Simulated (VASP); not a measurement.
# NbFe3S4 (P-43m) in VASP: single point with r2SCAN

Aim: the single point of NbFe3S4 with r2SCAN.

Program: VASP 6.6.1. These are calculated values, not measurements. Logs are shortened: lines on timing, memory, paths and dates and some standing lists are left out, and cuts for length are marked.

**1. Starting point**

Symmetry: P-43m, No. 215, cubic system. Conventional cell: a = 5.385 Å, b = 5.385 Å, c = 5.385 Å, α = 90.00°, β = 90.00°, γ = 90.00°. Fe (site symmetry -42m) has 4 S at 2.31 Å as nearest neighbours. Nb (site symmetry -43m) is surrounded by 4 S at 2.26 Å. S (site symmetry 3m) has 1 Nb at 2.26 Å and 3 Fe at 2.31 Å as nearest neighbours.

The cell was built by a generator and needn't be a form met in nature.

**2. Single point, r2SCAN**

POSCAR

```
NbFe3S4
1.0
    5.3848771400      0.0000000000      0.0000000000
    0.0000000000      5.3848771400      0.0000000000
    0.0000000000      0.0000000000      5.3848771400
Fe Nb S
3 1 4
Direct
    0.5000000000      0.0000000000      0.0000000000
    0.0000000000      0.5000000000      0.0000000000
    0.0000000000      0.0000000000      0.5000000000
    0.0000000000      0.0000000000      0.0000000000
    0.2426000000      0.2426000000      0.2426000000
    0.2426000000      0.7574000000      0.7574000000
    0.7574000000      0.7574000000      0.2426000000
    0.7574000000      0.2426000000      0.7574000000
```

INCAR.step1

```
SYSTEM = NbFe3S4
PREC = Accurate
ENCUT = 520
ISMEAR = 0
SIGMA = 0.1636
LREAL = .FALSE.
LASPH = .TRUE.
NELM = 100
NBANDS = 40
GGA = PE
ALGO = Normal
EDIFF = 1E-4
LWAVE = .TRUE.
LCHARG = .FALSE.
```

INCAR.step2

```
SYSTEM = NbFe3S4
PREC = Accurate
ENCUT = 520
EDIFF = 1E-7
ISMEAR = 0
SIGMA = 0.1636
LREAL = .FALSE.
LASPH = .TRUE.
NELM = 100
ALGO = Normal
ISIF = 2
LWAVE = .FALSE.
LCHARG = .FALSE.
METAGGA = R2SCAN
LMIXTAU = .TRUE.
NBANDS = 40
ISTART = 1
```

KPOINTS

```
regular mesh
0
G
  6 6 6
  0 0 0
```

Potentials or basis: VASP PAW PBE potentials, release 64 (Fe, Nb_sv, S).

Run with:

```sh
$ cat potpaw_PBE.64/Fe/POTCAR potpaw_PBE.64/Nb_sv/POTCAR potpaw_PBE.64/S/POTCAR > POTCAR
$ cp INCAR.step1 INCAR
$ mpirun -np 1 vasp_std > vasp.out
$ cp INCAR.step2 INCAR
$ mpirun -np 1 vasp_std > vasp.out
```

OUTCAR:

```text
SYSTEM = NbFe3S4
   PREC = Accurate
   ENCUT = 520
   EDIFF = 1E-7
   ISMEAR = 0
   LREAL = .FALSE.
   LASPH = .TRUE.
   NELM = 100
   ISIF = 2
   METAGGA = R2SCAN
   ISTART = 1

 ion  position               nearest neighbor table
   1  0.500  0.000  0.000-   5 2.31   6 2.31   7 2.31   8 2.31   4 2.69   4 2.69
   2  0.000  0.500  0.000-   5 2.31   6 2.31   7 2.31   8 2.31   4 2.69   4 2.69
   3  0.000  0.000  0.500-   5 2.31   6 2.31   7 2.31   8 2.31   4 2.69   4 2.69
   4  0.000  0.000  0.000-   5 2.26   6 2.26   7 2.26   8 2.26   2 2.69   3 2.69   1 2.69   3 2.69
                             2 2.69   1 2.69
   5  0.243  0.243  0.243-   4 2.26   2 2.31   3 2.31   1 2.31
   6  0.243  0.757  0.757-   4 2.26   2 2.31   3 2.31   1 2.31
   7  0.757  0.757  0.243-   4 2.26   2 2.31   3 2.31   1 2.31
   8  0.757  0.243  0.757-   4 2.26   2 2.31   3 2.31   1 2.31

  LATTYP: Found a simple cubic cell.
 ALAT       =     5.3848771400

  Lattice vectors:

 A1 = (   5.3848771400,   0.0000000000,   0.0000000000)
 A2 = (   0.0000000000,   5.3848771400,   0.0000000000)
 A3 = (   0.0000000000,   0.0000000000,   5.3848771400)

Analysis of symmetry for initial positions (statically):
=====================================================================
 Subroutine PRICEL returns:
 Original cell was already a primitive cell.

 Routine SETGRP: Setting up the symmetry group for a
 simple cubic supercell.

 Subroutine GETGRP returns: Found 24 space group operations
 (whereof 24 operations were pure point group operations)
 out of a pool of 48 trial point group operations.

The static configuration has the point symmetry T_d .

Analysis of symmetry for dynamics (positions and initial velocities):
=====================================================================
 Subroutine PRICEL returns:
 Original cell was already a primitive cell.

 Routine SETGRP: Setting up the symmetry group for a
 simple cubic supercell.

 Subroutine GETGRP returns: Found 24 space group operations
 (whereof 24 operations were pure point group operations)
 out of a pool of 48 trial point group operations.

The dynamic configuration has the point symmetry T_d .

 Subroutine INISYM returns: Found 24 space group operations
 (whereof 24 operations are pure point group operations),
 and found     1 'primitive' translations

----------------------------------------------------------------------------------------

                                     Primitive cell

  volume of cell :     156.1448

  direct lattice vectors                    reciprocal lattice vectors
     5.384877140  0.000000000  0.000000000     0.185705258  0.000000000  0.000000000
     0.000000000  5.384877140  0.000000000     0.000000000  0.185705258  0.000000000
     0.000000000  0.000000000  5.384877140     0.000000000  0.000000000  0.185705258

  length of vectors
     5.384877140  5.384877140  5.384877140     0.185705258  0.185705258  0.185705258

  position of ions in fractional coordinates (direct lattice)
     0.500000000  0.000000000  0.000000000
     0.000000000  0.500000000  0.000000000
     0.000000000  0.000000000  0.500000000
     0.000000000  0.000000000  0.000000000
     0.242600000  0.242600000  0.242600000
     0.242600000  0.757400000  0.757400000
     0.757400000  0.757400000  0.242600000
     0.757400000  0.242600000  0.757400000

  ion indices of the primitive-cell ions
   primitive index   ion index
                 1           1
                 2           2
                 3           3
                 4           4
                 5           5
                 6           6
                 7           7
                 8           8

----------------------------------------------------------------------------------------

 KPOINTS: regular mesh

Automatic generation of k-mesh.
 Grid dimensions read from file:
 generate k-points for:    6    6    6

 Generating k-lattice:

  Cartesian coordinates                     Fractional coordinates (reciprocal lattice)
     0.030950876  0.000000000  0.000000000     0.166666667  0.000000000  0.000000000
     0.000000000  0.030950876  0.000000000     0.000000000  0.166666667  0.000000000
     0.000000000  0.000000000  0.030950876     0.000000000  0.000000000  0.166666667

  Length of vectors
     0.030950876  0.030950876  0.030950876

  Shift w.r.t. Gamma in fractional coordinates (k-lattice)
     0.000000000  0.000000000  0.000000000

 Subroutine IBZKPT returns following result:
 ===========================================

 Found     20 irreducible k-points:

 Following reciprocal coordinates:
            Coordinates               Weight
  0.000000  0.000000  0.000000      1.000000
  0.166667  0.000000  0.000000      6.000000
  0.333333  0.000000  0.000000      6.000000
  0.500000  0.000000  0.000000      3.000000
  0.166667  0.166667  0.000000     12.000000
  0.333333  0.166667  0.000000     24.000000
[... 12 lines left out ...]
  0.500000  0.500000  0.333333      6.000000
  0.500000  0.500000  0.500000      1.000000
   k-points           NKPTS =     20   k-points in BZ     NKDIM =     20   number of bands    NBANDS=     40
   number of dos      NEDOS =    301   number of ions     NIONS =      8
   total plane-waves  NPLWV =  64000
   dimension x,y,z NGX =    40 NGY =   40 NGZ =   40
   dimension x,y,z NGXF=    80 NGYF=   80 NGZF=   80
   ions per type =               3   1   4
   NGX,Y,Z   is equivalent  to a cutoff of  12.35, 12.35, 12.35 a.u.
   NGXF,Y,Z  is equivalent  to a cutoff of  24.70, 24.70, 24.70 a.u.
 SYSTEM =  NbFe3S4
   PREC   = accura    normal or accurate (medium, high low for compatibility)
   ISTART =      1    job   : 0-new  1-cont  2-samecut
   ICHARG =      0    charge: 1-file 2-atom 10-const
   ISPIN  =      1    spin polarized calculation?
   LNONCOLLINEAR =      F non collinear calculations
   LSORBIT =      F    spin-orbit coupling
   LASPH  =      T    aspherical Exc in radial PAW
   ENCUT  =  520.0 eV  38.22 Ry    6.18 a.u.  10.01 10.01 10.01*2*pi/ulx,y,z
   NELM   =    100;   NELMIN=  2; NELMDL=  0     # of ELM steps
   EDIFF  = 0.1E-06   stopping-criterion for ELM
   LREAL  =      F    real-space projection
   EDIFFG = 0.1E-05   stopping-criterion for IOM
   NSW    =      0    number of steps for IOM
   IBRION =     -1    ionic relax: 0-MD 1-quasi-New 2-CG
   NFREE  =      0    steps in history (QN), initial steepest desc. (CG)
   ISIF   =      2    stress and relaxation
   ISYM   =      2    0-nonsym 1-usesym 2-fastsym
   POTIM  = 0.5000    time-step for ionic-motion
   TEBEG  =    0.0;   TEEND  =   0.0 temperature during run
   PSTRESS=    0.0 pullay stress
   NELECT =      61.0000    total number of electrons
   NUPDOWN=      -1.0000    fix difference up-down
   EMIN   =  10.00;   EMAX   =-10.00  energy-range for DOS
   EFERMI =   0.00;   METHOD = LEGACY
   ISMEAR =     0;   SIGMA  =   0.16  broadening in eV -4-tet -1-fermi 0-gaus
   EFERMI_NEDOS =   21; number of points for ismear=-14 and -15
   IALGO  =     38    algorithm
   IMIX   =      4    mixing-type and parameters
     AMIX     =   0.40;   BMIX     =  1.00
     AMIX_MAG =   1.60;   BMIX_MAG =  1.00
  volume/ion in A,a.u.               =      19.52       131.71
  Fermi-wavevector in a.u.,A,eV,Ry     =   1.196765  2.261558 19.486905  1.432247
  Thomas-Fermi vector in A             =   2.332697
   LORBIT       =      0    0 simple, 1 ext, 2 COOP (PROOUT), +10 PAW based schemes
   METAGGA = R2SCAN    functional components
   LHFCALC =     F    Hartree Fock is set to
   AEXX    =    0.0000 exact exchange contribution
   IVDW    =     0    specifies the selected vdW correction
   LEPSILON=     F    determine dielectric tensor
   LRPA    =     F    only Hartree local field effects (RPA)
 non-spin polarized calculation
 Gauss-broadening in eV      SIGMA  =   0.16
  energy-cutoff  :      520.00
  volume of cell :      156.14
 maximum number of plane-waves:      4224
   NGX = 21   NGY = 21   NGZ = 21

 number of electron      61.0000018 magnetization

 Free energy of the ion-electron system (eV)
  ---------------------------------------------------
  ext. energy  EPLUGINS =         0.00000000
  ---------------------------------------------------
  free energy    TOTEN  =      -101.02301852 eV

  energy without entropy =     -100.88489059  energy(sigma->0) =     -100.95395455

 E-fermi :   4.4189     XC(G=0): -10.3989

 val. band max:        4.4156640836   @ k =   0.3333   0.3333   0.3333
 cond. band min:       4.4188882253   @ k =   0.5000   0.5000   0.1667
 fundamental gap:      0.0032241417
 Fermi energy:         4.4188813767

 k-point     1 :       0.0000    0.0000    0.0000
  band No.  band energies     occupation
      1     -52.0139      2.00000
      2     -27.6481      2.00000
      3     -27.6481      2.00000
      4     -27.6481      2.00000
      5     -10.5689      2.00000
      6      -9.4341      2.00000
[... 32 lines left out ...]
     39       7.1880      0.00000
     40       7.4847      0.00000

 k-point     2 :       0.1667    0.0000    0.0000
  band No.  band energies     occupation
      1     -52.0138      2.00000
      2     -27.6507      2.00000
      3     -27.6482      2.00000
      4     -27.6482      2.00000
      5     -10.5058      2.00000
      6      -9.5045      2.00000
[... 32 lines left out ...]
     39       7.3524      0.00000
     40       7.7147      0.00000

 k-point     3 :       0.3333    0.0000    0.0000
  band No.  band energies     occupation
      1     -52.0136      2.00000
      2     -27.6559      2.00000
      3     -27.6483      2.00000
      4     -27.6483      2.00000
      5     -10.3421      2.00000
      6      -9.6826      2.00000
[... 32 lines left out ...]
     39       7.4008      0.00000
     40       7.7497      0.00000

 k-point     4 :       0.5000    0.0000    0.0000
  band No.  band energies     occupation
      1     -52.0135      2.00000
      2     -27.6585      2.00000
      3     -27.6483      2.00000
      4     -27.6483      2.00000
      5     -10.2110      2.00000
      6      -9.8209      2.00000
[... 32 lines left out ...]
     39       7.4932      0.00000
     40       7.8373      0.00000
[... 600 lines left out ...]
     39       7.8579      0.00000
     40       7.9825      0.00000

 k-point    19 :       0.5000    0.5000    0.3333
  band No.  band energies     occupation
      1     -52.0128      2.00000
      2     -27.6588      2.00000
      3     -27.6588      2.00000
      4     -27.6563      2.00000
      5      -9.8145      2.00000
      6      -9.6811      2.00000
[... 32 lines left out ...]
     39       7.8811      0.00000
     40       7.8811      0.00000

 k-point    20 :       0.5000    0.5000    0.5000
  band No.  band energies     occupation
      1     -52.0127      2.00000
      2     -27.6589      2.00000
      3     -27.6589      2.00000
      4     -27.6589      2.00000
      5      -9.7447      2.00000
      6      -9.6785      2.00000
[... 32 lines left out ...]
     39       7.8299      0.00000
     40       7.8299      0.00000

------------------------ aborting loop because EDIFF is reached ----------------------------------------

  FORCE on cell =-STRESS in cart. coord.  units (eV):
  Direction    XX          YY          ZZ          XY          YZ          ZX
  --------------------------------------------------------------------------------------
  -------------------------------------------------------------------------------------
  Total       -2.9369065     -2.9369065     -2.9369065      0.0000000      0.0000000     -0.0000000
  in kB      -30.1351466    -30.1351466    -30.1351466      0.0000000      0.0000000     -0.0000000
  external PRESSURE =     -30.1351466 kB  Pullay stress =       0.0000000 kB

 VOLUME and BASIS-vectors are now :
 -----------------------------------------------------------------------------
  energy-cutoff  :      520.00
  volume of cell :      156.14
      direct lattice vectors                 reciprocal lattice vectors
     5.384877140  0.000000000  0.000000000     0.185705258  0.000000000  0.000000000
     0.000000000  5.384877140  0.000000000     0.000000000  0.185705258  0.000000000
     0.000000000  0.000000000  5.384877140     0.000000000  0.000000000  0.185705258

 POSITION                                       TOTAL-FORCE (eV/Angst)
 -----------------------------------------------------------------------------------
      2.69244      0.00000      0.00000         0.000000      0.000000      0.000000
      0.00000      2.69244      0.00000         0.000000      0.000000      0.000000
      0.00000      0.00000      2.69244        -0.000000      0.000000      0.000000
      0.00000      0.00000      0.00000         0.000000      0.000000     -0.000000
      1.30637      1.30637      1.30637         0.533713      0.533713      0.533713
      1.30637      4.07851      4.07851         0.533713     -0.533713     -0.533713
      4.07851      4.07851      1.30637        -0.533713     -0.533713      0.533713
      4.07851      1.30637      4.07851        -0.533713      0.533713     -0.533713
 -----------------------------------------------------------------------------------
    total drift:                                0.000000      0.000000      0.000000

  FREE ENERGIE OF THE ION-ELECTRON SYSTEM (eV)
  ---------------------------------------------------
  free  energy   TOTEN  =      -101.0230185191 eV

  energy  without entropy=     -100.8848905906  energy(sigma->0) =     -100.95395455
```

It took 3.7 min on 1 thread of Intel Xeon 6975P-C (Granite Rapids), shared host; peak memory 0.32 GiB.

Results:

```yaml
Free_energy: -101.0230 eV
Pressure: -3.0 GPa
Largest_force: 0.924 eV/Å
Band_gap_on_the_k_mesh: none (metal or under the smearing width)
```

Forces in eV/Å, atoms in the order of the input:
```
Fe   0.000  0.000  0.000
Fe   0.000  0.000  0.000
Fe   0.000  0.000  0.000
Nb   0.000  0.000  0.000
S    0.534  0.534  0.534
S    0.534 -0.534 -0.534
S   -0.534 -0.534  0.534
S   -0.534  0.534 -0.534
```

Caveat: the PAW data sets were made with another functional, which shifts forces and pressure a little; the run has no spin polarisation. With open d or f shells a metallic result of r2SCAN can be an artefact of self-interaction; +U or a hybrid may open a gap.
